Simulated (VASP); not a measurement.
# Hf3SnS4 (F-43m) in VASP: further runs

The runs below take Hf3SnS4 through relaxation of cell and atoms, with PBE.

All numbers are computed with VASP 6.6.1; they aren't measurements. Logs are shortened: lines on timing, memory, paths and dates and some standing lists are left out, and cuts for length are marked.

## Step 1: Starting point

The structure is cubic, space group F-43m (No. 216). Conventional cell: a = 9.178 Å, b = 9.178 Å, c = 9.178 Å, α = 90.00°, β = 90.00°, γ = 90.00°. Around Hf (site symmetry -43m) lie 12 S at 3.78 Å and 8 Hf at 3.97 Å. Hf (site symmetry -43m) is surrounded by 4 S at 1.83 Å. Hf (site symmetry -43m) has 12 S at 3.83 Å and 4 Sn at 3.97 Å and 4 Hf at 3.97 Å as nearest neighbours. Sn (site symmetry -43m) has 4 S at 2.14 Å as nearest neighbours. S (site symmetry 3m) is surrounded by 1 Hf at 1.83 Å.

The cell was built by a generator and needn't be a form met in nature.

## Step 2: Relaxation of cell and atoms, PBE

The input, INCAR:

```
SYSTEM = Hf3SnS4
ALGO = Fast
EDIFF = 1E-4
EDIFFG = -0.08
ENCUT = 520
GGA = PE
IBRION = 2
ISIF = 3
ISMEAR = 0
LASPH = .True.
LCHARG = .False.
LREAL = .False.
LWAVE = .False.
NELM = 60
NSW = 24
PREC = Normal
SIGMA = 0.15
```

The input, KPOINTS:

```
k-points
0
Gamma
  3 3 3
  0 0 0
```

The input, POSCAR:

```
Hf3SnS4
1.0
    0.0000000000      4.5888079600      4.5888079600
    4.5888079600      0.0000000000      4.5888079600
    4.5888079600      4.5888079600      0.0000000000
Hf Sn S
3 1 4
Direct
    0.0000000000      0.0000000000      0.0000000000
    0.2500000000      0.2500000000      0.2500000000
    0.7500000000      0.7500000000      0.7500000000
    0.5000000000      0.5000000000      0.5000000000
    0.3653011200      0.9040966400      0.3653011200
    0.3653011200      0.3653011200      0.3653011200
    0.9040966400      0.3653011200      0.3653011200
    0.3653011200      0.3653011200      0.9040966400
```

Potentials or basis: VASP PAW PBE potentials, release 64 (Hf_pv, Sn_d, S).

The run is started by

```console
$ cat potpaw_PBE.64/Hf_pv/POTCAR potpaw_PBE.64/Sn_d/POTCAR potpaw_PBE.64/S/POTCAR > POTCAR
$ mpirun -np 1 vasp_std > vasp.out
```

OUTCAR:

```text
SYSTEM = Hf3SnS4
   EDIFF = 1E-4
   EDIFFG = -0.08
   ENCUT = 520
   GGA = PE
   IBRION = 2
   ISIF = 3
   ISMEAR = 0
   LASPH = .True.
   LREAL = .False.
   NELM = 60
   NSW = 24
   PREC = Normal

 ion  position               nearest neighbor table
   1  0.000  0.000  0.000-
   2  0.250  0.250  0.250-   6 1.83   8 1.83   7 1.83   5 1.83
   3  0.750  0.750  0.750-
   4  0.500  0.500  0.500-   5 2.14   7 2.14   8 2.14   6 2.14
   5  0.365  0.904  0.365-   2 1.83   4 2.14
   6  0.365  0.365  0.365-   2 1.83   4 2.14
   7  0.904  0.365  0.365-   2 1.83   4 2.14
   8  0.365  0.365  0.904-   2 1.83   4 2.14

  LATTYP: Found a face centered cubic cell.
 ALAT       =     9.1776159200

  Lattice vectors:

 A1 = (   0.0000000000,   4.5888079600,   4.5888079600)
 A2 = (   4.5888079600,   0.0000000000,   4.5888079600)
 A3 = (   4.5888079600,   4.5888079600,   0.0000000000)

Analysis of symmetry for initial positions (statically):
=====================================================================
 Subroutine PRICEL returns:
 Original cell was already a primitive cell.

 Routine SETGRP: Setting up the symmetry group for a
 face centered cubic supercell.

 Subroutine GETGRP returns: Found 24 space group operations
 (whereof 24 operations were pure point group operations)
 out of a pool of 48 trial point group operations.

The static configuration has the point symmetry T_d .

Analysis of symmetry for dynamics (positions and initial velocities):
=====================================================================
 Subroutine PRICEL returns:
 Original cell was already a primitive cell.

 Routine SETGRP: Setting up the symmetry group for a
 face centered cubic supercell.

 Subroutine GETGRP returns: Found 24 space group operations
 (whereof 24 operations were pure point group operations)
 out of a pool of 48 trial point group operations.

The dynamic configuration has the point symmetry T_d .

 Subroutine INISYM returns: Found 24 space group operations
 (whereof 24 operations are pure point group operations),
 and found     1 'primitive' translations

----------------------------------------------------------------------------------------

                                     Primitive cell

  volume of cell :     193.2545

  direct lattice vectors                    reciprocal lattice vectors
     0.000000000  4.588807960  4.588807960    -0.108960759  0.108960759  0.108960759
     4.588807960  0.000000000  4.588807960     0.108960759 -0.108960759  0.108960759
     4.588807960  4.588807960  0.000000000     0.108960759  0.108960759 -0.108960759

[... 85 lines left out ...]
   NELECT =      68.0000    total number of electrons
   NUPDOWN=      -1.0000    fix difference up-down
   EMIN   =  10.00;   EMAX   =-10.00  energy-range for DOS
   EFERMI =   0.00;   METHOD = LEGACY
   ISMEAR =     0;   SIGMA  =   0.15  broadening in eV -4-tet -1-fermi 0-gaus
   EFERMI_NEDOS =   21; number of points for ismear=-14 and -15
   IALGO  =     68    algorithm
   IMIX   =      4    mixing-type and parameters
     AMIX     =   0.40;   BMIX     =  1.00
     AMIX_MAG =   1.60;   BMIX_MAG =  1.00
  volume/ion in A,a.u.               =      24.16       163.02
  Fermi-wavevector in a.u.,A,eV,Ry     =   1.155761  2.184071 18.174428  1.335783
  Thomas-Fermi vector in A             =   2.292387
   LORBIT       =      0    0 simple, 1 ext, 2 COOP (PROOUT), +10 PAW based schemes
   GGA     = PE    functional components
   LHFCALC =     F    Hartree Fock is set to
   AEXX    =    0.0000 exact exchange contribution
   IVDW    =     0    specifies the selected vdW correction
   LEPSILON=     F    determine dielectric tensor
   LRPA    =     F    only Hartree local field effects (RPA)
 conjugate gradient relaxation of ions
 non-spin polarized calculation
 RMM-DIIS sequential band-by-band and
 Gauss-broadening in eV      SIGMA  =   0.15
  energy-cutoff  :      520.00
  volume of cell :      193.25
 maximum number of plane-waves:      5237
   NGX = 25   NGY = 25   NGZ = 25

--------------------------------------- Ionic step        1  -------------------------------------------

 number of electron      67.9999984 magnetization

 Free energy of the ion-electron system (eV)
  ---------------------------------------------------
  ext. energy  EPLUGINS =         0.00000000
  ---------------------------------------------------
  free energy    TOTEN  =       -24.97042837 eV

  energy without entropy =      -24.84505863  energy(sigma->0) =      -24.90774350

 E-fermi :   5.4866     XC(G=0):  -9.6466

 val. band max:        5.4204258521   @ k =  -0.3333   0.3333   0.0000
 cond. band min:       5.5400195377   @ k =   0.0000   0.0000   0.0000
 fundamental gap:      0.1195936855
 Fermi energy:         5.4865978669
[... 211 lines left out ...]
--------------------------------------- Ionic step        2  -------------------------------------------

 number of electron      67.9999951 magnetization

------------------------ aborting loop EDIFF was not reached (unconverged)  ----------------------------

  FORCE on cell =-STRESS in cart. coord.  units (eV):
  Direction    XX          YY          ZZ          XY          YZ          ZX
  --------------------------------------------------------------------------------------
  -------------------------------------------------------------------------------------
  Total       34.2380080     34.2380080     34.2380080     -0.0000000     -0.0000000      0.0000000
  in kB      106.7333620    106.7333620    106.7333620     -0.0000000     -0.0000000      0.0000000
  external PRESSURE =     106.7333620 kB  Pullay stress =       0.0000000 kB
[... 244 lines left out ...]
  FREE ENERGIE OF THE ION-ELECTRON SYSTEM (eV)
  ---------------------------------------------------
  free  energy   TOTEN  =       -21.3557830948 eV

  energy  without entropy=      -21.0320866775  energy(sigma->0) =      -21.19393489

[... ionic steps 4 to 12 ...]

--------------------------------------- Ionic step       13  -------------------------------------------

 number of electron      68.0000114 magnetization

------------------------ aborting loop because EDIFF is reached ----------------------------------------
[... 79 lines left out ...]
--------------------------------------- Ionic step       15  -------------------------------------------

 number of electron      68.0000158 magnetization

 Free energy of the ion-electron system (eV)
  ---------------------------------------------------
  ext. energy  EPLUGINS =         0.00000000
  ---------------------------------------------------
  free energy    TOTEN  =       -41.95413761 eV

  energy without entropy =      -41.74873204  energy(sigma->0) =      -41.85143482

 E-fermi :   1.3881     XC(G=0):  -7.4404

 val. band max:        1.3627664835   @ k =   0.3333   0.0000   0.0000
 cond. band min:       1.5011732573   @ k =  -0.3333   0.3333   0.0000
 fundamental gap:      0.1384067738
 Fermi energy:         1.3880960061
[... 205 lines left out ...]
  FREE ENERGIE OF THE ION-ELECTRON SYSTEM (eV)
  ---------------------------------------------------
  free  energy   TOTEN  =       -41.9541376119 eV

  energy  without entropy=      -41.7487320351  energy(sigma->0) =      -41.85143482

 reached required accuracy - stopping structural energy minimisation
```

OSZICAR:

```text
N       E                     dE             d eps       ncg     rms          rms(c)
DAV:   1     0.627747166996E+03    0.62775E+03   -0.33791E+04   320   0.174E+03
DAV:   2     0.465266150801E+02   -0.58122E+03   -0.56784E+03   360   0.466E+02
DAV:   3    -0.304630656089E+02   -0.76990E+02   -0.75676E+02   400   0.140E+02
[... 442 lines left out ...]
RMM:   3    -0.419575784709E+02    0.81332E-01   -0.32788E-02   365   0.727E-01    0.389E-01
RMM:   4    -0.419542563565E+02    0.33221E-02   -0.22134E-02   424   0.684E-01    0.258E-01
RMM:   5    -0.419544347475E+02   -0.17839E-03   -0.34189E-03   449   0.247E-01    0.172E-01
RMM:   6    -0.419541432224E+02    0.29153E-03   -0.88714E-04   290   0.134E-01    0.110E-01
RMM:   7    -0.419541376119E+02    0.56105E-05   -0.54778E-04   262   0.684E-02
  15 F= -.41954138E+02 E0= -.41851435E+02  d E =-.555878E-02
```

CONTCAR:

```text
Hf3SnS4
   1.00000000000000
     0.0000000000000000    5.4965674270323710    5.4965674270323710
     5.4965674270323710   -0.0000000000000000    5.4965674270323710
     5.4965674270323710    5.4965674270323710   -0.0000000000000000
  Hf              Sn              S
     3     1     4
Direct
     0.0000000000000000    0.0000000000000000    0.0000000000000000
     0.2500000000000000    0.2500000000000000    0.2500000000000000
     0.7500000000000000    0.7500000000000000    0.7500000000000000
     0.5000000000000000    0.5000000000000000    0.5000000000000000
     0.3722749729515899    0.8831750811452231    0.3722749729515898
     0.3722749729515898    0.3722749729515898    0.3722749729515899
     0.8831750811452231    0.3722749729515899    0.3722749729515899
     0.3722749729515898    0.3722749729515899    0.8831750811452234

  0.00000000E+00  0.00000000E+00  0.00000000E+00
  0.00000000E+00  0.00000000E+00  0.00000000E+00
  0.00000000E+00  0.00000000E+00  0.00000000E+00
  0.00000000E+00  0.00000000E+00  0.00000000E+00
  0.00000000E+00  0.00000000E+00  0.00000000E+00
  0.00000000E+00  0.00000000E+00  0.00000000E+00
  0.00000000E+00  0.00000000E+00  0.00000000E+00
  0.00000000E+00  0.00000000E+00  0.00000000E+00
```

Run time: 11 min. Hardware: 1 thread of Intel Xeon Platinum 8488C (Sapphire Rapids), shared host; peak memory 0.25 GiB.

Results:

| Item | Value |
| --- | --- |
| Free energy | -41.9541 eV |
| Relaxed volume | 41.52 Å³/atom |
| Relaxed cell | a = 7.773 Å, b = 7.773 Å, c = 7.773 Å, α = 60.00°, β = 60.00°, γ = 60.00° |
| Space group after relaxing (to 0.05 Å) | F-43m (No. 216) |
| Energy gained by relaxing | 2123.0 meV/atom |
| Ionic steps | 15 |
| Pressure after relaxing | 0.2 GPa |
| Largest force after relaxing | 0.048 eV/Å |
| Band gap on the k mesh | none (metal or under the smearing width) |

Forces in eV/Å, atoms in the order of the input:
```
Hf   0.000  0.000  0.000
Hf   0.000  0.000  0.000
Hf   0.000  0.000  0.000
Sn   0.000  0.000  0.000
S    0.028 -0.028  0.028
S   -0.028 -0.028 -0.028
S   -0.028  0.028  0.028
S    0.028  0.028 -0.028
```

The path:
```csv
step,energy change (eV),largest force (eV/Å),pressure (GPa),volume (Å³)
1,0.0000,15.7558,52.99,193.25
2,6.6120,18.3002,10.67,513.95
3,3.6146,16.8550,10.03,465.62
4,0.0954,16.0020,8.94,422.35
5,-9.1566,13.5281,10.80,293.04
6,-11.0692,9.4561,20.48,239.70
7,-13.3290,1.0870,-3.46,443.96
8,-16.7021,1.0711,0.05,317.60
9,-16.8373,0.9771,-0.25,336.49
10,-16.8396,0.8101,-1.59,356.11
11,-16.9005,0.9222,-0.73,341.46
12,-16.9034,0.9063,-0.87,339.18
13,-16.9764,0.0269,0.43,328.16
14,-16.9782,0.1636,0.30,329.57
15,-16.9837,0.0484,0.19,332.13
```

Final structure:
```cif
data_structure
_symmetry_space_group_name_H-M 'P 1'
_symmetry_Int_Tables_number 1
_cell_length_a 7.7733
_cell_length_b 7.7733
_cell_length_c 7.7733
_cell_angle_alpha 60.000
_cell_angle_beta 60.000
_cell_angle_gamma 60.000
_cell_volume 332.13
loop_
_atom_site_label
_atom_site_type_symbol
_atom_site_fract_x
_atom_site_fract_y
_atom_site_fract_z
_atom_site_occupancy
Hf1 Hf 0.00000 0.00000 0.00000 1
Hf2 Hf 0.25000 0.25000 0.25000 1
Hf3 Hf 0.75000 0.75000 0.75000 1
Sn1 Sn 0.50000 0.50000 0.50000 1
S1 S 0.37228 0.88318 0.37228 1
S2 S 0.37228 0.37228 0.37228 1
S3 S 0.88318 0.37228 0.37228 1
S4 S 0.37228 0.37228 0.88318 1
```

Caveat: the k mesh is coarse (spacing up to 0.40 Å⁻¹), so the values aren't converged; the volume moved by over 15 % at a fixed basis, so the end points are rough; the relaxation stopped at a loose force limit of 0.08 eV/Å, so its end isn't a converged minimum. The run has no spin-orbit coupling, so splittings on Hf are missing.

(Continued in part 2 of 2.)
